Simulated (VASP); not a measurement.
**Which face does V expose?**

How do surface energy, work function and relaxation of V depend on the face?

Method: PBE, no spin polarisation; plane waves and PAW (V), in VASP 6.6.1.

This is a report of a sequence of runs, with most program output left out.

## (1) Starting point

Symmetry: Im-3m, No. 229, cubic system. The conventional cell has a = 3.020 Å, b = 3.020 Å, c = 3.020 Å, α = 90.00°, β = 90.00°, γ = 90.00°. Nearest to V lie 8 V at 2.62 Å.

Coordinates:

```xyz
1
Lattice="-1.5100 1.5100 1.5100 1.5100 -1.5100 1.5100 1.5100 1.5100 -1.5100" Properties=species:S:1:pos:R:3 pbc="T T T"
V     0.0000    0.0000    0.0000
```

## (2) The bulk reference, job relaxation, k-mesh 18×18×18

The bulk crystal is relaxed first, so that the slabs are cut at this functional's lattice.

The input, INCAR:

```
SYSTEM = V
PREC = Accurate
ENCUT = 420
EDIFF = 1E-06
NELM = 120
ISMEAR = 1
SIGMA = 0.15
LREAL = .FALSE.
ALGO = Normal
GGA = PE
NBANDS = 8
LASPH = .TRUE.
LORBIT = 11
LWAVE = .FALSE.
LCHARG = .FALSE.
KPAR = 4
IBRION = 2
NSW = 30
ISIF = 3
EDIFFG = -0.01
POTIM = 0.4
```

The input, POSCAR:

```
V
1.0
   -1.5100000000      1.5100000000      1.5100000000
    1.5100000000     -1.5100000000      1.5100000000
    1.5100000000      1.5100000000     -1.5100000000
V
1
Direct
    0.0000000000      0.0000000000      0.0000000000
```

The input, KPOINTS:

```
Automatic mesh
0
Gamma
18 18 18
0 0 0
```

The projector-augmented-wave data sets are V (PBE family, release 64).

The run is started by

```bash
$ mpirun -np 4 vasp_std
```

The job ended after 21 s (4 MPI ranks of AMD EPYC 7R43, shared host; peak memory 0.44 GiB; 81 s of CPU time).

Its electron count is odd, so without a moment it is a metal by construction. The data set V keeps the semicore shell frozen, which is cheaper and a little less accurate. The run keeps the 48 symmetry operations of its start, so it cannot find a distortion of lower symmetry.

The steps of the relaxation:

```tsv
step	energy less that of the first step (eV)	largest force (eV/Å)	pressure (GPa)	volume (Å³)
1	0.0000	0.0000	-7.31	13.77
2	-0.0057	0.0000	6.30	12.79
3	-0.0135	0.0000	0.00	13.20
```

```tsv
conventional cell, symmetrised	before	after	change
a (Å)	3.020	2.978	-1.4 %
b (Å)	3.020	2.978	-1.4 %
c (Å)	3.020	2.978	-1.4 %
volume (Å³/atom)	13.77	13.20	-4.1 %
```

Final coordinates:

```
V
1.0
    -1.48892    1.48892    1.48892
     1.48892   -1.48892    1.48892
     1.48892    1.48892   -1.48892
V
1
Direct
  0.00000 0.00000 0.00000
```

This step gave:

* electronic cycles: 25
* electrons: 5
* free energy (TOTEN): -8.943 eV
* Fermi energy: 6.320 eV
* metallic: yes

The run ended after 3 ionic steps, 0.014 eV below its first step, once forces and stress met EDIFFG = -0.01.

Energy at zero smearing: -8.94301 eV.

## (3) The bulk reference, job self-consistent run, k-mesh 22×22×22

The input, INCAR:

```
SYSTEM = V
PREC = Normal
ENCUT = 320
EDIFF = 1E-06
NELM = 120
ISMEAR = 1
SIGMA = 0.15
LREAL = .FALSE.
ALGO = Fast
GGA = PE
NBANDS = 8
LASPH = .TRUE.
LORBIT = 11
LWAVE = .FALSE.
LCHARG = .FALSE.
KPAR = 4
```

The input, POSCAR:

```
V
1.0
   -1.4889180705      1.4889180705      1.4889180705
    1.4889180705     -1.4889180705      1.4889180705
    1.4889180705      1.4889180705     -1.4889180705
V
1
Direct
    0.0000000000      0.0000000000      0.0000000000
```

The input, KPOINTS:

```
Automatic mesh
0
Gamma
22 22 22
0 0 0
```

The run is started by

```bash
$ mpirun -np 4 vasp_std
```

It took 8.4 s on 4 MPI ranks; peak memory 0.35 GiB.

This step gave:

| Quantity | Value |
| --- | --- |
| electronic cycles | 14 |
| free energy (TOTEN) | -8.942 eV |
| Fermi energy | 6.324 eV |

Energy at zero smearing: -8.94193 eV.

The run ends at a pressure of 0.01 GPa.

## (4) Surface relaxation, 7 atoms, face V(110)

System of this step: V(110). The cell holds 7 atoms: 7 V. Its edges and angles: a = 2.978 Å, b = 2.579 Å, c = 27.634 Å, α = 90.0°, β = 90.0°, γ = 54.7°. It derives from V. 7 layers of bcc V, cut at this functional's lattice. Vacuum lies along c.

All atoms relax at the fixed cell.

The input, INCAR:

```
SYSTEM = V
PREC = Normal
ENCUT = 320
EDIFF = 1E-05
NELM = 120
ISMEAR = 1
SIGMA = 0.15
LREAL = .FALSE.
ALGO = Fast
GGA = PE
NBANDS = 24
LASPH = .TRUE.
LORBIT = 11
LWAVE = .FALSE.
LCHARG = .FALSE.
KPAR = 4
IBRION = 2
NSW = 40
ISIF = 2
EDIFFG = -0.03
POTIM = 0.4
MAXMIX = 40
```

The input, POSCAR:

```
V
1.0
    2.9778361410      0.0000000000      0.0000000000
    1.4889180705      2.1056481286      0.0000000000
    0.0000000000      0.0000000000     27.6338887714
V
7
Direct
    0.0000000000      0.0000000000      0.2714058800
    0.5000000000      0.0000000000      0.3476039200
    0.0000000000      0.0000000000      0.4238019600
    0.5000000000      0.0000000000      0.5000000000
    0.0000000000      0.0000000000      0.5761980400
    0.5000000000      0.0000000000      0.6523960800
    0.0000000000      0.0000000000      0.7285941200
```

The input, KPOINTS:

```
Automatic mesh
0
Gamma
14 14 1
0 0 0
```

The run is started by

```bash
$ mpirun -np 4 vasp_std
```

It took 6.6 min on 4 MPI ranks; peak memory 0.77 GiB; 26 min of CPU time.

The run keeps the 8 symmetry operations of its start, so it cannot find a distortion of lower symmetry.

Step by step:

```tsv
step	energy less that of the first step (eV)	largest force (eV/Å)
1	0.0000	0.4329
2	-0.0412	0.3348
3	-0.0685	0.0791
4	-0.0687	0.0829
5	-0.0701	0.0565
6	-0.0720	0.0474
7	-0.0720	0.0584
8	-0.0727	0.0498
9	-0.0745	0.0338
10	-0.0750	0.0667
11	-0.0753	0.0502
12	-0.0758	0.0138
```

The atoms that moved most (Å):

```tsv
atom	dx	dy	dz	length
V7	0.000	0.000	-0.125	0.125
V1	0.000	0.000	0.125	0.125
```

The relaxed structure:

```
V
1.0
     2.97784    0.00000    0.00000
     1.48892    2.10565    0.00000
     0.00000    0.00000   27.63389
V
7
Direct
  0.00000 0.00000 0.27593
  0.50000 0.00000 0.34764
  0.00000 0.00000 0.42398
  0.50000 0.00000 0.50000
  0.00000 0.00000 0.57602
  0.50000 0.00000 0.65236
  0.00000 0.00000 0.72407
```

This step gave:

```yaml
electronic_cycles: 180
electrons: 35
free_energy_toten: -60.7333 eV
fermi_energy: 1.301 eV
```

The run ended after 12 ionic steps, 0.076 eV below its first step, once the forces on the free atoms met EDIFFG = -0.03.

## (5) Potential and states of the slab, 7 atoms, face V(110)

A static run writes the electrostatic potential without exchange and correlation (LVHAR), which is flat in the vacuum and gives the level to count from. The dipole correction cancels the field that unlike faces would set up across the vacuum.

The input, INCAR:

```
SYSTEM = V
PREC = Normal
ENCUT = 320
EDIFF = 1E-06
NELM = 120
ISMEAR = 1
SIGMA = 0.15
LREAL = .FALSE.
ALGO = Fast
GGA = PE
NBANDS = 24
LASPH = .TRUE.
LORBIT = 11
LWAVE = .FALSE.
LCHARG = .TRUE.
KPAR = 4
IDIPOL = 3
LDIPOL = .TRUE.
DIPOL = 0.5 0.5 0.5
LVHAR = .TRUE.
LVACPOTAV = .TRUE.
NEDOS = 1500
```

The input, POSCAR:

```
V
1.0
    2.9778361410      0.0000000000      0.0000000000
    1.4889180705      2.1056481286      0.0000000000
    0.0000000000      0.0000000000     27.6338887714
V
7
Direct
    0.0000000000      0.0000000000      0.2759281535
    0.5000000000      0.0000000000      0.3476426013
    0.0000000000      0.0000000000      0.4239760548
    0.5000000000      0.0000000000      0.5000000000
    0.0000000000      0.0000000000      0.5760239452
    0.5000000000      0.0000000000      0.6523573987
    0.0000000000      0.0000000000      0.7240718465
```

KPOINTS is that of step 4.

The run is started by

```bash
$ mpirun -np 4 vasp_std
```

Elapsed: 1.9 min, on 4 MPI ranks; peak memory 0.73 GiB; 7.4 min of CPU time.

This step gave:

```
electronic cycles                          : 39
free energy (TOTEN)                        : -60.6924 eV
energy at zero smearing                    : -60.6924 eV
Fermi energy                               : 1.319 eV
dipole moment                              : 0, 0, 0 e·Å
vacuum levels                              : 6.059, 6.059 eV
work functions of the upper and lower face : 4.740, 4.740 eV
```

The planar average of the electrostatic potential oscillates, so the rows of the table below give means over windows of 2.08 Å about each position, cut where the curve ends. Its maxima inside the range that stand out by 2 % of the span (Å: eV): 8.7: -2.59, 10.6: -1.37, 12.7: -1.49, 14.9: -1.49, 17.0: -1.37, 19.0: -2.59. Its minima: 7.6: -11.2, 9.7: -11.1, 11.7: -11.0, 13.8: -11.1, 15.9: -11.0, 18.0: -11.1, 20.1: -11.2.

Zero at the Fermi level. The planar average of the electrostatic potential by height; means over each step:

```tsv
height (Å)	planar average of the electrostatic potential (eV)
1.04	4.74
3.12	4.74
5.20	4.26
7.28	-5.91
9.36	-6.74
11.44	-6.36
13.52	-6.38
15.60	-6.37
17.68	-6.41
19.76	-6.90
21.84	2.97
23.92	4.73
26.00	4.74
```

Density of states in the PAW spheres, an atom over height of the layer and energy from the Fermi level.

Ten even steps from '_' (0.00 states/eV) to '@' (2.30 states/eV), each cell a mean:
```
++----------++
**++**##**++**
@@**%%%%%%**@@
##**######**##
##@@%%%%%%@@##
------::------
------==------
++**++**++**++
==++======++==
::----------::
..............
______________
______________
______________
______________
______________
______________
______________
______________
______________
______________
______________
```
Columns: height of the layer (Å) from 7.6 to 20; rows upwards: energy from the Fermi level (eV) from -7.9 to 0.5.

Valence density in the ca plane at fractional y = 0.000, with atoms of V within 0.2 Å of it. It is the smooth field of the valence electrons, not physical close to the nuclei.

Ten even steps from '0' (0.0 e/Å³) to '9' (2.0 e/Å³), each cell a mean:
```
11111147741111111268631111112477400000000000
12211123321112111123211112111233100000000000
35531111111145521111111255421111000000000000
48952111111269841111111379621111000000000000
47742111111258731111111368521111000000000000
23321112211123321112111133211121100000000000
11111135531111111245421111111355300000000000
11111259941111111379731111112599410000000000
```
Columns run along c (16.0 Å, from fractional 0.33 to 0.91 of the cell), rows up along a (3.0 Å). Atoms in or near the plane, at fractional coordinates: V at (0.35, 0.50), V at (0.42, 0.00), V at (0.50, 0.50), V at (0.58, 0.00), V at (0.65, 0.50), V at (0.72, 0.00).

This run ends 0.041 eV above the last step of the relaxation at the same geometry, so it did not reach the same electronic state, and its levels are doubtful.

The map of layer states is cut here 0.5 eV above the Fermi level, so it leaves out the states above that.

The vacuum level lies 4.74 eV above the Fermi level at the upper face; both faces agree, as the slab has next to no dipole.

The program found no field-free point at its default tolerance, but its printed level agrees with the flat part of the planar average.

On this mesh the fine structure of the density of states is sampling noise, and high empty states may be cut by the number of bands.

## (6) Surface relaxation, 9 atoms, face V(100)

System of this step: V(100). The cell holds 9 atoms: 9 V. Cell: a = 2.978 Å, b = 2.978 Å, c = 26.911 Å, α = 90.0°, β = 90.0°, γ = 90.0°. It derives from V. 9 layers of bcc V, cut at this functional's lattice. Vacuum lies along c.

The input, INCAR:

```
SYSTEM = V
PREC = Normal
ENCUT = 320
EDIFF = 1E-05
NELM = 120
ISMEAR = 1
SIGMA = 0.15
LREAL = .FALSE.
ALGO = Fast
GGA = PE
NBANDS = 31
LASPH = .TRUE.
LORBIT = 11
LWAVE = .FALSE.
LCHARG = .FALSE.
KPAR = 4
IBRION = 2
NSW = 40
ISIF = 2
EDIFFG = -0.03
POTIM = 0.4
MAXMIX = 40
```

The input, POSCAR:

```
V
1.0
    2.9778361410      0.0000000000      0.0000000000
    0.0000000000      2.9778361410      0.0000000000
    0.0000000000      0.0000000000     26.9113445640
V
9
Direct
    0.0000000000      0.0000000000      0.2786928800
    0.5000000000      0.5000000000      0.3340196600
    0.0000000000      0.0000000000      0.3893464400
    0.5000000000      0.5000000000      0.4446732200
    0.0000000000      0.0000000000      0.5000000000
    0.5000000000      0.5000000000      0.5553267800
    0.0000000000      0.0000000000      0.6106535600
    0.5000000000      0.5000000000      0.6659803400
    0.0000000000      0.0000000000      0.7213071200
```

The input, KPOINTS:

```
Automatic mesh
0
Gamma
10 10 1
0 0 0
```

The run is started by

```bash
$ mpirun -np 4 vasp_std
```

The job ended after 5.5 min (4 MPI ranks; peak memory 0.7 GiB; 22 min of CPU time).

The run keeps the 16 symmetry operations of its start, so it cannot find a distortion of lower symmetry.

Step by step:

```tsv
step	energy less that of the first step (eV)	largest force (eV/Å)
1	0.0000	1.0597
2	-0.1310	0.7811
3	-0.2201	0.2267
4	-0.2315	0.1527
5	-0.2360	0.0956
6	-0.2361	0.0771
7	-0.2361	0.0798
8	-0.2373	0.0571
9	-0.2383	0.0875
10	-0.2391	0.0765
11	-0.2409	0.0599
12	-0.2413	0.0870
13	-0.2416	0.0547
14	-0.2423	0.0227
```

The atoms that moved most (Å):

```tsv
atom	dx	dy	dz	length
V1	0.000	0.000	0.167	0.167
V9	0.000	0.000	-0.167	0.167
V8	0.000	0.000	0.031	0.031
V2	0.000	0.000	-0.031	0.031
V3	0.000	0.000	-0.028	0.028
V7	0.000	0.000	0.028	0.028
V4	0.000	0.000	0.016	0.016
V6	0.000	0.000	-0.016	0.016
```

Final coordinates:

```xyz
9
Lattice="2.9778 0.0000 0.0000 0.0000 2.9778 0.0000 0.0000 0.0000 26.9113" Properties=species:S:1:pos:R:3
V     0.0000    0.0000    7.6667
V     1.4889    1.4889    8.9576
V     0.0000    0.0000   10.4497
V     1.4889    1.4889   11.9824
V     0.0000    0.0000   13.4557
V     1.4889    1.4889   14.9290
V     0.0000    0.0000   16.4616
V     1.4889    1.4889   17.9537
V     0.0000    0.0000   19.2447
```

This step gave:

- electronic cycles: 145
- electrons: 45
- free energy (TOTEN): -77.8665 eV
- energy at zero smearing: -77.8660 eV
- Fermi energy: 1.442 eV

The run ended after 14 ionic steps, 0.242 eV below its first step, once the forces on the free atoms met EDIFFG = -0.03.

## (7) Vacuum level and density of states, 9 atoms, face V(100)

The input, INCAR:

```
SYSTEM = V
PREC = Normal
ENCUT = 320
EDIFF = 1E-06
NELM = 120
ISMEAR = 1
SIGMA = 0.15
LREAL = .FALSE.
ALGO = Fast
GGA = PE
NBANDS = 31
LASPH = .TRUE.
LORBIT = 11
LWAVE = .FALSE.
LCHARG = .TRUE.
KPAR = 4
IDIPOL = 3
LDIPOL = .TRUE.
DIPOL = 0.5 0.5 0.5
LVHAR = .TRUE.
LVACPOTAV = .TRUE.
NEDOS = 1500
```

The input, POSCAR:

```
V
1.0
    2.9778361410      0.0000000000      0.0000000000
    0.0000000000      2.9778361410      0.0000000000
    0.0000000000      0.0000000000     26.9113445640
V
9
Direct
    0.0000000000      0.0000000000      0.2848857700
    0.5000000000      0.5000000000      0.3328569775
    0.0000000000      0.0000000000      0.3883024874
    0.5000000000      0.5000000000      0.4452533497
    0.0000000000      0.0000000000      0.5000000000
    0.5000000000      0.5000000000      0.5547466503
    0.0000000000      0.0000000000      0.6116975126
    0.5000000000      0.5000000000      0.6671430225
    0.0000000000      0.0000000000      0.7151142300
```

KPOINTS is that of step 6.

The run is started by

```bash
$ mpirun -np 4 vasp_std
```

It took 86 s on 4 MPI ranks; peak memory 0.64 GiB; 5.6 min of CPU time.

This step gave:

```
electronic cycles                          : 33
free energy (TOTEN)                        : -77.8526 eV
energy at zero smearing                    : -77.8521 eV
Fermi energy                               : 1.451 eV
vacuum levels                              : 5.158, 5.158 eV
work functions of the upper and lower face : 3.707, 3.707 eV
```

The planar average of the electrostatic potential oscillates, so the rows of the table below give means over windows of 1.57 Å about each position, cut where the curve ends. Its maxima inside the range that stand out by 2 % of the span (Å: eV): 9.6: -5.46, 11.2: -5.01, 12.8: -5.57, 14.1: -5.57, 15.7: -5.01, 17.3: -5.46. Its minima: 7.8: -8.03, 10.4: -7.34, 12.0: -7.29, 13.5: -7.22, 14.9: -7.29, 16.5: -7.34, 19.1: -8.03.

Zero at the Fermi level. Planar average of the electrostatic potential against height; means over each step:

```tsv
height (Å)	planar average of the electrostatic potential (eV)
0.79	3.71
2.35	3.71
3.92	3.69
5.49	3.26
7.06	-3.29
8.63	-7.48
10.20	-6.32
11.77	-6.16
13.34	-6.31
14.91	-6.23
16.48	-6.25
18.05	-7.16
19.62	-4.66
21.19	2.99
22.76	3.69
24.33	3.71
25.90	3.71
```

Density of states in the PAW spheres, an atom over height of the layer and energy from the Fermi level.

Values in states/eV, 22 rows by 9 columns, each cell a mean:
```
3.02 0.85 1.02 1.02 0.68 1.02 1.02 0.85 3.02
1.13 0.86 1.16 1.50 1.43 1.50 1.16 0.86 1.13
1.59 1.29 1.70 2.12 2.23 2.12 1.70 1.29 1.59
1.79 1.56 1.79 1.77 1.87 1.77 1.79 1.56 1.79
1.88 2.24 1.85 1.74 1.80 1.74 1.85 2.24 1.88
1.39 1.40 1.06 0.96 0.74 0.96 1.06 1.40 1.39
0.99 1.17 0.93 0.84 0.93 0.84 0.93 1.17 0.99
1.22 1.41 1.25 1.30 1.33 1.30 1.25 1.41 1.22
1.00 1.33 1.19 0.99 0.97 0.99 1.19 1.33 1.00
0.45 0.75 0.78 0.69 0.68 0.69 0.78 0.75 0.45
0.23 0.36 0.36 0.34 0.32 0.34 0.36 0.36 0.23
0.14 0.19 0.19 0.18 0.17 0.18 0.19 0.19 0.14
0.12 0.19 0.17 0.15 0.16 0.15 0.17 0.19 0.12
0.08 0.13 0.12 0.14 0.16 0.14 0.12 0.13 0.08
0.07 0.11 0.11 0.07 0.06 0.07 0.11 0.11 0.07
0.04 0.08 0.11 0.10 0.09 0.10 0.11 0.08 0.04
0.03 0.05 0.06 0.05 0.04 0.05 0.06 0.05 0.03
0.01 0.02 0.04 0.05 0.05 0.05 0.04 0.02 0.01
0.00 0.00 0.00 0.00 0.00 0.00 0.00 0.00 0.00
0.00 0.00 0.00 0.00 0.00 0.00 0.00 0.00 0.00
0.00 0.00 0.00 0.00 0.00 0.00 0.00 0.00 0.00
0.00 0.00 0.00 0.00 0.00 0.00 0.00 0.00 0.00
```
Columns: height of the layer (Å) from 7.7 to 19.2 (not evenly spaced); rows upwards: energy from the Fermi level (eV) from -7.9 to 0.5.

(Continued in part 2 of 2.)

[Lines on the potential files, build, host, timing and source positions are cut from VASP's logs without a mark.]

[Logs are printed without paths, hosts, clocks, repeated set-up lines and the standing remarks that a program may print on its own settings, such as how far it seeks lower states.]

[Hosts, paths, dates, database ids (printed as entryN), source tags and the programs' standing remarks are cut or masked in the printed files.]

[Runs that stopped without an error message from VASP are left out.]

[In band tables of VASP the shares of atoms and orbitals are scaled to a sum of 1 inside the atoms' spheres.]
